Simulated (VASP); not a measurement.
**NaCaF3 in VASP: how settings move the PBE single point**

Aim: see what changed inputs do to the PBE single point of NaCaF3, cubic perovskite. This is a trial cell built on a prototype, not taken from a measured structure, and it needn't be the compound's ground state.

Program: VASP 6.6.1. PAW datasets, plane waves. No spin polarisation and no zero-point or thermal motion; the cell was built from a prototype and may be hypothetical.

## (1) The structure to begin with

The cell comes from an earlier relaxation with r2SCAN in another program.

It is cubic, Pm-3m (No. 221); conventional cell a = 4.381 Å, 16.81 Å³ an atom. Na has 12 F at 3.10 Å; Ca has 6 F at 2.19 Å; F has 2 Ca at 2.19 Å and 4 Na at 3.10 Å.

The structure in full:

```
CELL_PARAMETERS angstrom
4.38057 0.00000 0.00000
0.00000 4.38057 0.00000
0.00000 0.00000 4.38057
ATOMIC_POSITIONS crystal
Na 0.00000 0.00000 0.00000
Ca 0.50000 0.50000 0.50000
F 0.50000 0.50000 0.00000
F 0.50000 0.00000 0.50000
F 0.00000 0.50000 0.50000
```

## (2) Reference

The input, INCAR:

```
ENCUT = 520.000000
SIGMA = 0.020000
EDIFF = 1.00e-07
GGA = PE
PREC = Accurate
IBRION = -1
ISIF = 2
ISMEAR = -1
NBANDS = 27
NELM = 120
NSW = 0
LASPH = .TRUE.
LCHARG = .FALSE.
LWAVE = .FALSE.
LREAL = .FALSE.
```

The input, KPOINTS:

```
KPOINTS created by Atomic Simulation Environment
0
Gamma
6 6 6
0 0 0
```

The input, POSCAR:

```
Na Ca F
 1.0000000000000000
     4.3805651498150153   -0.0000000000000000    0.0000000000000000
    -0.0000000000000000    4.3805651498150153    0.0000000000000000
     0.0000000000000000    0.0000000000000000    4.3805651498150153
 Na  Ca  F
   1   1   3
Cartesian
  0.0000000000000000  0.0000000000000000 -0.0000000000000000
  2.1902825749075081  2.1902825749075081  2.1902825749075081
  2.1902825749075081  2.1902825749075081  0.0000000000000000
  2.1902825749075081 -0.0000000000000000  2.1902825749075081
 -0.0000000000000000  2.1902825749075081  2.1902825749075081
```

A file KPOINTS_OPT adds named points for the levels; it doesn't enter the self-consistent loop.

Potentials: the recommended PBE PAW datasets, 38 valence electrons.

Started as:

```bash
> mpirun -np 1 vasp_std
```

The closing lines of the self-consistent loop in OSZICAR:

```text
DAV:  12    -0.249688179122E+02   -0.12213E-04   -0.55351E-05  1524   0.527E-02    0.663E-03
DAV:  13    -0.249688193657E+02   -0.14535E-05   -0.25674E-06  1414   0.146E-02    0.264E-03
DAV:  14    -0.249688193340E+02    0.31779E-07   -0.76825E-07  1265   0.605E-03
   1 F= -.24968819E+02 E0= -.24968819E+02  d E =-.445270E-10
```

Run time: 50 s. Hardware: 1 MPI rank of Intel Xeon Platinum 8488C, shared host; peak memory 0.22 GiB.

It gives: energy (σ→0) -24.9688 eV, pressure 2.00 GPa, gap on the mesh 5.09 eV.

## (3) Variant 1

The input, INCAR:

```
ENCUT = 520.000000
SIGMA = 0.020000
EDIFF = 1.00e-07
PREC = Accurate
IBRION = -1
ISIF = 2
ISMEAR = -1
NBANDS = 27
NSW = 0
LASPH = .TRUE.
LCHARG = .FALSE.
LWAVE = .FALSE.
LREAL = .FALSE.
GGA = PE
NELM = 55
```

KPOINTS is that of step 2.

POSCAR is that of step 2.

Started as:

```bash
> mpirun -np 1 vasp_std
```

Printed to the terminal (iteration lines stand in OSZICAR):

```text
POSCAR found type information on POSCAR NaCaF
 POSCAR found :  3 types and       5 ions
 LDA part: xc-table for (Slater+PW92), standard interpolation
 POSCAR, INCAR and KPOINTS ok, starting setup
 FFT: planning ... GRIDC
 FFT: planning ... GRID_SOFT
 FFT: planning ... GRID
 WAVECAR not read
 entering main loop
```

OSZICAR:

```text
N       E                     dE             d eps       ncg     rms          rms(c)
DAV:   1     0.431986063032E+03    0.43199E+03   -0.19859E+04  1112   0.148E+03
DAV:   2     0.129815389112E+02   -0.41900E+03   -0.40088E+03  1237   0.431E+02
DAV:   3    -0.257464397879E+02   -0.38728E+02   -0.38496E+02  1191   0.139E+02
DAV:   4    -0.281412288426E+02   -0.23948E+01   -0.23897E+01  2033   0.255E+01
DAV:   5    -0.281661052115E+02   -0.24876E-01   -0.24873E-01  1256   0.198E+00    0.101E+01
DAV:   6    -0.252650743803E+02    0.29010E+01   -0.10772E+01  1189   0.190E+01    0.379E+00
DAV:   7    -0.250937592491E+02    0.17132E+00   -0.42647E-01  1417   0.545E+00    0.213E+00
DAV:   8    -0.249677742205E+02    0.12599E+00   -0.19580E-01  1484   0.812E+00    0.363E-01
DAV:   9    -0.249684766580E+02   -0.70244E-03   -0.34450E-02  1313   0.135E+00    0.213E-01
DAV:  10    -0.249688741658E+02   -0.39751E-03   -0.19904E-03  1275   0.386E-01    0.439E-02
DAV:  11    -0.249688056992E+02    0.68467E-04   -0.43218E-04  1373   0.232E-01    0.274E-02
DAV:  12    -0.249688179122E+02   -0.12213E-04   -0.55351E-05  1524   0.527E-02    0.663E-03
DAV:  13    -0.249688193657E+02   -0.14535E-05   -0.25674E-06  1414   0.146E-02    0.264E-03
DAV:  14    -0.249688193340E+02    0.31779E-07   -0.76825E-07  1265   0.605E-03
   1 F= -.24968819E+02 E0= -.24968819E+02  d E =-.445270E-10
```

OUTCAR, selected sections:

```text
k-points           NKPTS =     20   k-points in BZ     NKDIM =     20   number of bands    NBANDS=     27

   NELECT =      38.0000    total number of electrons

   dimension x,y,z NGX =    36 NGY =   36 NGZ =   36
   dimension x,y,z NGXF=    72 NGYF=   72 NGZF=   72

  energy-cutoff  :      520.00
  volume of cell :       84.06
      direct lattice vectors                 reciprocal lattice vectors
     4.380565150  0.000000000  0.000000000     0.228281047  0.000000000  0.000000000
     0.000000000  4.380565150  0.000000000     0.000000000  0.228281047  0.000000000
     0.000000000  0.000000000  4.380565150     0.000000000  0.000000000  0.228281047

 k-points in reciprocal lattice and weights: KPOINTS created by Atomic Simulation Env
   0.00000000  0.00000000  0.00000000       0.005
   0.16666667  0.00000000  0.00000000       0.028
   0.33333333  0.00000000  0.00000000       0.028
   0.50000000  0.00000000  0.00000000       0.014
   0.16666667  0.16666667  0.00000000       0.056
   0.33333333  0.16666667  0.00000000       0.111
   0.50000000  0.16666667  0.00000000       0.056
   0.33333333  0.33333333  0.00000000       0.056
[... 12 more k-points ...]

 E-fermi :  -2.0883

 k-point     1 :       0.0000    0.0000    0.0000
  band No.  band energies     occupation
      1     -37.5666      2.00000
      2     -23.7805      2.00000
      3     -23.7805      2.00000
      4     -23.7805      2.00000
      5     -21.7921      2.00000
      6     -21.6745      2.00000
      7     -21.6745      2.00000
      8     -18.7676      2.00000
      9     -18.7676      2.00000
     10     -18.7676      2.00000
     11      -3.4541      2.00000
     12      -3.4541      2.00000
     13      -3.4541      2.00000
     14      -2.9241      2.00000
     15      -2.9241      2.00000
     16      -2.9241      2.00000
     17      -2.6579      2.00000
     18      -2.6579      2.00000
     19      -2.6579      2.00000
     20       2.5761      0.00000
     21       6.9598      0.00000
     22       6.9598      0.00000
     23       6.9598      0.00000
     24       8.3659      0.00000
     25       8.3659      0.00000
     26      10.2981      0.00000
     27      10.2981      0.00000

[... the tables of k-points 2 to 20 left out ...]

  Total        1.0515116      1.0515116      1.0515116     -0.0000000     -0.0000000      0.0000000
  in kB       20.0416842     20.0416842     20.0416842     -0.0000000     -0.0000000      0.0000000
  external PRESSURE =      20.0416842 kB  Pullay stress =       0.0000000 kB

 POSITION                                       TOTAL-FORCE (eV/Angst)
 -----------------------------------------------------------------------------------
      0.00000      0.00000      0.00000         0.000000      0.000000      0.000000
      2.19028      2.19028      2.19028         0.000000      0.000000      0.000000
      2.19028      2.19028      0.00000         0.000000      0.000000      0.000000
      2.19028      0.00000      2.19028         0.000000      0.000000      0.000000
      0.00000      2.19028      2.19028         0.000000      0.000000      0.000000
 -----------------------------------------------------------------------------------
    total drift:                                0.000000      0.000000      0.000000

  FREE ENERGIE OF THE ION-ELECTRON SYSTEM (eV)
  ---------------------------------------------------
  free  energy   TOTEN  =       -24.9688193340 eV

  energy  without entropy=      -24.9688193339  energy(sigma->0) =      -24.96881933
```

It took 45 s on 1 MPI rank of Intel Xeon Platinum 8488C, shared host; peak memory 0.22 GiB.

Changed: NELM = 55. The run ends normally. Against the reference the energy moves by less than 0.1 meV/atom. 

## (4) Variant 2

The input, INCAR:

```
ENCUT = 520.000000
SIGMA = 0.020000
EDIFF = 1.00e-07
PREC = Accurate
IBRION = -1
ISIF = 2
ISMEAR = -1
NELM = 120
NSW = 0
LASPH = .TRUE.
LCHARG = .FALSE.
LWAVE = .FALSE.
LREAL = .FALSE.
GGA = PS
NBANDS = 20
```

KPOINTS is that of step 2.

POSCAR is that of step 2.

Started as:

```bash
> mpirun -np 1 vasp_std
```

Standard output, without the iteration lines:

```text
POSCAR found type information on POSCAR NaCaF
 POSCAR found :  3 types and       5 ions
 -----------------------------------------------------------------------------
|                                                                             |
|                                                                             |
|     You enforced a specific xc type in the INCAR file but a different       |
|     I HOPE YOU KNOW WHAT YOU ARE DOING!                                     |
|                                                                             |
 -----------------------------------------------------------------------------

 LDA part: xc-table for (Slater+PW92), standard interpolation
 POSCAR, INCAR and KPOINTS ok, starting setup
 FFT: planning ... GRIDC
 FFT: planning ... GRID_SOFT
 FFT: planning ... GRID
 WAVECAR not read
 entering main loop
```

OSZICAR:

```text
N       E                     dE             d eps       ncg     rms          rms(c)
DAV:   1     0.473188999879E+03    0.47319E+03   -0.20635E+04   836   0.201E+03
DAV:   2     0.219388049776E+02   -0.45125E+03   -0.44673E+03   972   0.543E+02
DAV:   3    -0.251350499244E+02   -0.47074E+02   -0.45884E+02   848   0.179E+02
DAV:   4    -0.284013739835E+02   -0.32663E+01   -0.32649E+01  1464   0.413E+01
DAV:   5    -0.284538760853E+02   -0.52502E-01   -0.52480E-01   992   0.405E+00    0.932E+00
DAV:   6    -0.259492884192E+02    0.25046E+01   -0.12319E+01   868   0.242E+01    0.383E+00
DAV:   7    -0.257875429481E+02    0.16175E+00   -0.53487E-01  1176   0.736E+00    0.207E+00
DAV:   8    -0.256676787297E+02    0.11986E+00   -0.21086E-01  1076   0.100E+01    0.372E-01
DAV:   9    -0.256673076792E+02    0.37105E-03   -0.41454E-02   956   0.186E+00    0.229E-01
DAV:  10    -0.256679721903E+02   -0.66451E-03   -0.25041E-03   852   0.607E-01    0.602E-02
DAV:  11    -0.256678918629E+02    0.80327E-04   -0.51510E-04   960   0.288E-01    0.217E-02
DAV:  12    -0.256679165612E+02   -0.24698E-04   -0.93142E-05  1156   0.779E-02    0.104E-02
DAV:  13    -0.256679175070E+02   -0.94574E-06   -0.55590E-06   972   0.265E-02    0.626E-03
DAV:  14    -0.256679167373E+02    0.76965E-06   -0.96697E-07  1136   0.750E-03    0.688E-04
DAV:  15    -0.256679166924E+02    0.44962E-07   -0.44593E-08   452   0.205E-03
   1 F= -.25667917E+02 E0= -.25667917E+02  d E =-.184894E-12
```

From OUTCAR:

```text
k-points           NKPTS =     20   k-points in BZ     NKDIM =     20   number of bands    NBANDS=     20

   NELECT =      38.0000    total number of electrons

   dimension x,y,z NGX =    36 NGY =   36 NGZ =   36
   dimension x,y,z NGXF=    72 NGYF=   72 NGZF=   72

  energy-cutoff  :      520.00
  volume of cell :       84.06
      direct lattice vectors                 reciprocal lattice vectors
     4.380565150  0.000000000  0.000000000     0.228281047  0.000000000  0.000000000
     0.000000000  4.380565150  0.000000000     0.000000000  0.228281047  0.000000000
     0.000000000  0.000000000  4.380565150     0.000000000  0.000000000  0.228281047

 k-points in reciprocal lattice and weights: KPOINTS created by Atomic Simulation Env
   0.00000000  0.00000000  0.00000000       0.005
   0.16666667  0.00000000  0.00000000       0.028
   0.33333333  0.00000000  0.00000000       0.028
   0.50000000  0.00000000  0.00000000       0.014
   0.16666667  0.16666667  0.00000000       0.056
   0.33333333  0.16666667  0.00000000       0.111
   0.50000000  0.16666667  0.00000000       0.056
   0.33333333  0.33333333  0.00000000       0.056
[... 12 more k-points ...]

 E-fermi :  -2.0530

 k-point     1 :       0.0000    0.0000    0.0000
  band No.  band energies     occupation
      1     -37.4663      2.00000
      2     -23.6477      2.00000
      3     -23.6477      2.00000
      4     -23.6477      2.00000
      5     -21.7525      2.00000
      6     -21.6331      2.00000
      7     -21.6331      2.00000
      8     -18.7631      2.00000
      9     -18.7631      2.00000
     10     -18.7631      2.00000
     11      -3.5445      2.00000
     12      -3.5445      2.00000
     13      -3.5445      2.00000
     14      -3.0079      2.00000
     15      -3.0079      2.00000
     16      -3.0079      2.00000
     17      -2.7402      2.00000
     18      -2.7402      2.00000
     19      -2.7402      2.00000
     20       2.4894      0.00000

 k-point     2 :       0.1667    0.0000    0.0000
  band No.  band energies     occupation
      1     -37.4644      2.00000
      2     -23.6493      2.00000
      3     -23.6476      2.00000
      4     -23.6476      2.00000
      5     -21.8420      2.00000
      6     -21.6932      2.00000
      7     -21.6316      2.00000
      8     -18.7615      2.00000
      9     -18.7615      2.00000
     10     -18.5261      2.00000
     11      -3.6384      2.00000
     12      -3.5220      2.00000
     13      -3.5220      2.00000
     14      -3.0532      2.00000
     15      -3.0532      2.00000
     16      -3.0364      2.00000
     17      -3.0320      2.00000
     18      -2.7599      2.00000
     19      -2.7599      2.00000
     20       2.8303      0.00000

[... the tables of k-points 3 to 20 left out ...]

  Total       -0.0652633     -0.0652633     -0.0652633      0.0000000      0.0000000      0.0000000
  in kB       -1.2439100     -1.2439100     -1.2439100      0.0000000      0.0000000      0.0000000
  external PRESSURE =      -1.2439100 kB  Pullay stress =       0.0000000 kB

 POSITION                                       TOTAL-FORCE (eV/Angst)
 -----------------------------------------------------------------------------------
      0.00000      0.00000      0.00000         0.000000      0.000000      0.000000
      2.19028      2.19028      2.19028         0.000000      0.000000      0.000000
      2.19028      2.19028      0.00000         0.000000      0.000000      0.000000
      2.19028      0.00000      2.19028         0.000000      0.000000      0.000000
      0.00000      2.19028      2.19028         0.000000      0.000000      0.000000
 -----------------------------------------------------------------------------------
    total drift:                                0.000000      0.000000      0.000000

  FREE ENERGIE OF THE ION-ELECTRON SYSTEM (eV)
  ---------------------------------------------------
  free  energy   TOTEN  =       -25.6679166924 eV

  energy  without entropy=      -25.6679166924  energy(sigma->0) =      -25.66791669
```

Wall time 45 s (1 MPI rank of Intel Xeon Platinum 8488C, shared host); peak memory 0.21 GiB.

Changed: GGA = PS, NBANDS = 20. VASP runs to the end. Its total energy is on another scale than the reference's; the pressure goes from 2.0 to -0.1 GPa. The functional is now PBEsol, on datasets made with PBE.

## (5) Variant 3

Edit INCAR of step 2 so:

```diff
@@ -8,3 +8,2 @@
 ISMEAR = -1
-NBANDS = 27
 NELM = 120
@@ -15 +14,3 @@
 LREAL = .FALSE.
+NBANDS = 43
+IVDW = 12
```

KPOINTS is that of step 2.

POSCAR is that of step 2.

Started as:

```bash
> mpirun -np 1 vasp_std
```

Printed to the terminal (iteration lines stand in OSZICAR):

```text
POSCAR found type information on POSCAR NaCaF
 POSCAR found :  3 types and       5 ions
 LDA part: xc-table for (Slater+PW92), standard interpolation
 POSCAR, INCAR and KPOINTS ok, starting setup
 FFT: planning ... GRIDC
 FFT: planning ... GRID_SOFT
 FFT: planning ... GRID
 WAVECAR not read
 entering main loop
```

OSZICAR:

```text
N       E                     dE             d eps       ncg     rms          rms(c)
DAV:   1     0.401370206838E+03    0.40137E+03   -0.17936E+04  1760   0.926E+02
DAV:   2     0.901748043133E+01   -0.39235E+03   -0.36368E+03  1792   0.302E+02
DAV:   3    -0.262127755311E+02   -0.35230E+02   -0.34637E+02  2050   0.922E+01
DAV:   4    -0.281461622012E+02   -0.19334E+01   -0.19135E+01  2684   0.153E+01
DAV:   5    -0.281662377259E+02   -0.20076E-01   -0.20072E-01  1931   0.133E+00    0.101E+01
DAV:   6    -0.252802990270E+02    0.28859E+01   -0.59672E+00  1965   0.119E+01    0.365E+00
DAV:   7    -0.250977028527E+02    0.18260E+00   -0.22131E-01  2002   0.309E+00    0.220E+00
DAV:   8    -0.249676114470E+02    0.13009E+00   -0.16328E-01  2105   0.552E+00    0.472E-01
DAV:   9    -0.249684492899E+02   -0.83784E-03   -0.21954E-02  2016   0.888E-01    0.187E-01
DAV:  10    -0.249688341581E+02   -0.38487E-03   -0.17833E-03  1895   0.243E-01    0.467E-02
DAV:  11    -0.249688055662E+02    0.28592E-04   -0.16748E-04  2295   0.766E-02    0.148E-02
DAV:  12    -0.249688176223E+02   -0.12056E-04   -0.13767E-05  2016   0.202E-02    0.568E-03
DAV:  13    -0.249688192604E+02   -0.16381E-05   -0.22776E-06  2010   0.724E-03    0.166E-03
DAV:  14    -0.249688193569E+02   -0.96512E-07   -0.12950E-07  1931   0.253E-03
   1 F= -.25601137E+02 E0= -.25601137E+02  d E =-.366138E-12
```

Parts of OUTCAR:

```text
k-points           NKPTS =     20   k-points in BZ     NKDIM =     20   number of bands    NBANDS=     43

   NELECT =      38.0000    total number of electrons

   dimension x,y,z NGX =    36 NGY =   36 NGZ =   36
   dimension x,y,z NGXF=    72 NGYF=   72 NGZF=   72

  energy-cutoff  :      520.00
  volume of cell :       84.06
      direct lattice vectors                 reciprocal lattice vectors
     4.380565150  0.000000000  0.000000000     0.228281047  0.000000000  0.000000000
     0.000000000  4.380565150  0.000000000     0.000000000  0.228281047  0.000000000
     0.000000000  0.000000000  4.380565150     0.000000000  0.000000000  0.228281047

 k-points in reciprocal lattice and weights: KPOINTS created by Atomic Simulation Env
   0.00000000  0.00000000  0.00000000       0.005
   0.16666667  0.00000000  0.00000000       0.028
   0.33333333  0.00000000  0.00000000       0.028
   0.50000000  0.00000000  0.00000000       0.014
   0.16666667  0.16666667  0.00000000       0.056
   0.33333333  0.16666667  0.00000000       0.111
   0.50000000  0.16666667  0.00000000       0.056
   0.33333333  0.33333333  0.00000000       0.056
[... 12 more k-points ...]

 E-fermi :  -1.9884

 k-point     1 :       0.0000    0.0000    0.0000
  band No.  band energies     occupation
      1     -37.5666      2.00000
      2     -23.7805      2.00000
      3     -23.7805      2.00000
      4     -23.7805      2.00000
      5     -21.7922      2.00000
      6     -21.6746      2.00000
      7     -21.6746      2.00000
      8     -18.7676      2.00000
      9     -18.7676      2.00000
     10     -18.7676      2.00000
     11      -3.4541      2.00000
     12      -3.4541      2.00000
     13      -3.4541      2.00000
     14      -2.9242      2.00000
     15      -2.9242      2.00000
     16      -2.9242      2.00000
     17      -2.6580      2.00000
     18      -2.6580      2.00000
     19      -2.6580      2.00000
     20       2.5761      0.00000
     21       6.9598      0.00000
     22       6.9598      0.00000
     23       6.9598      0.00000
     24       8.3659      0.00000
     25       8.3659      0.00000
     26      10.2980      0.00000
     27      10.2980      0.00000
     28      10.4604      0.00000
     29      10.4604      0.00000
     30      10.4604      0.00000
     31      13.1706      0.00000
     32      15.4534      0.00000
     33      15.4534      0.00000
     34      15.4534      0.00000
     35      18.5423      0.00000
     36      18.5423      0.00000
     37      18.5423      0.00000
     38      19.0020      0.00000
     39      19.0020      0.00000
     40      19.0020      0.00000
     41      21.0749      0.00000
     42      21.5303      0.00000
     43      22.8788      0.00000

[... the tables of k-points 2 to 20 left out ...]

  Total       0.44068     0.44068     0.44068    -0.00000     0.00000    -0.00000
  in kB       8.39935     8.39935     8.39935    -0.00000     0.00000    -0.00000
  external pressure =        8.40 kB  Pullay stress =        0.00 kB

 POSITION                                       TOTAL-FORCE (eV/Angst)
 -----------------------------------------------------------------------------------
      0.00000      0.00000      0.00000         0.000000      0.000000      0.000000
      2.19028      2.19028      2.19028         0.000000      0.000000      0.000000
      2.19028      2.19028      0.00000         0.000000      0.000000      0.000000
      2.19028      0.00000      2.19028         0.000000      0.000000      0.000000
      0.00000      2.19028      2.19028         0.000000      0.000000      0.000000
 -----------------------------------------------------------------------------------
    total drift:                                0.000000      0.000000      0.000000

  FREE ENERGIE OF THE ION-ELECTRON SYSTEM (eV)
  ---------------------------------------------------
  free  energy   TOTEN  =       -25.6011370283 eV

  energy  without entropy=      -25.6011370283  energy(sigma->0) =      -25.60113703
```

Run time: 81 s. Hardware: 1 MPI rank of Intel Xeon Platinum 8488C, shared host; peak memory 0.23 GiB.

Changed: NBANDS = 43, IVDW = 12. The run ends normally. Its total energy is on another scale than the reference's; the pressure goes from 2.0 to 0.8 GPa. The dispersion term adds attraction between the atoms and leaves the bands as they are.

[end of part 1 of 2]
